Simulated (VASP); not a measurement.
```
CELL_PARAMETERS angstrom
      2.92429     0.00000     0.00000
      0.00000     2.95657     0.00000
      0.00000     0.00000     2.96318
ATOMIC_POSITIONS crystal
  Zn 0.50000 0.50000 0.50000
  Cu 0.02313 0.00000 0.00000
```

The base run (VASP): PBE GGA, plane waves, VASP's PBE PAW potentials (set 64). Settings: 400 eV cut-off, 11×11×11 Γ-centred mesh, first-order Methfessel-Paxton smearing of 0.10 eV, potentials Zn Cu.

One setting is varied; ΔE counts from the most expensive setting. The base run took about 20 core-seconds. Times come from single runs on busy shared machines, so they are rough: good to a factor of about 2.

The pressure holds a Pulay error that is very large at the lowest cut-offs. From 500 eV up only small, uneven changes remain.

| setting | cost over the base run | electronic steps | ΔE (meV/atom) | pressure (GPa) |
|---|---|---|---|---|
| ENCUT = 200 | about 1/3 | 12 | ? | ? |
| ENCUT = 250 | about 1/2 | 12 | 69.4 | -22.32 |
| ENCUT = 150 | within a factor of 2 | 16 | 16984.8 | -1374.47 |
| base run | reference | 13 | -0.4 | 1.96 |
| ENCUT = 550 | within a factor of 2 | 13 | -0.3 | 2.71 |
| ENCUT = 600 | within a factor of 2 | 13 | -0.2 | 2.67 |
| ENCUT = 500 | within a factor of 2 | 13 | -0.1 | 2.61 |
| ENCUT = 700 | about 2 times | 12 | 0.0 | 2.40 |

### Question
Some entries are withheld; supply them.

### Answer

- ENCUT = 200, ΔE (meV/atom): 1187.7
- ENCUT = 200, pressure (GPa): -192.30

Left out are runs that failed, have no time on record or changed the cell.

The compound is CuZn in the CsCl type structure. The cell was not relaxed at this level, it is distorted from the ideal structure.
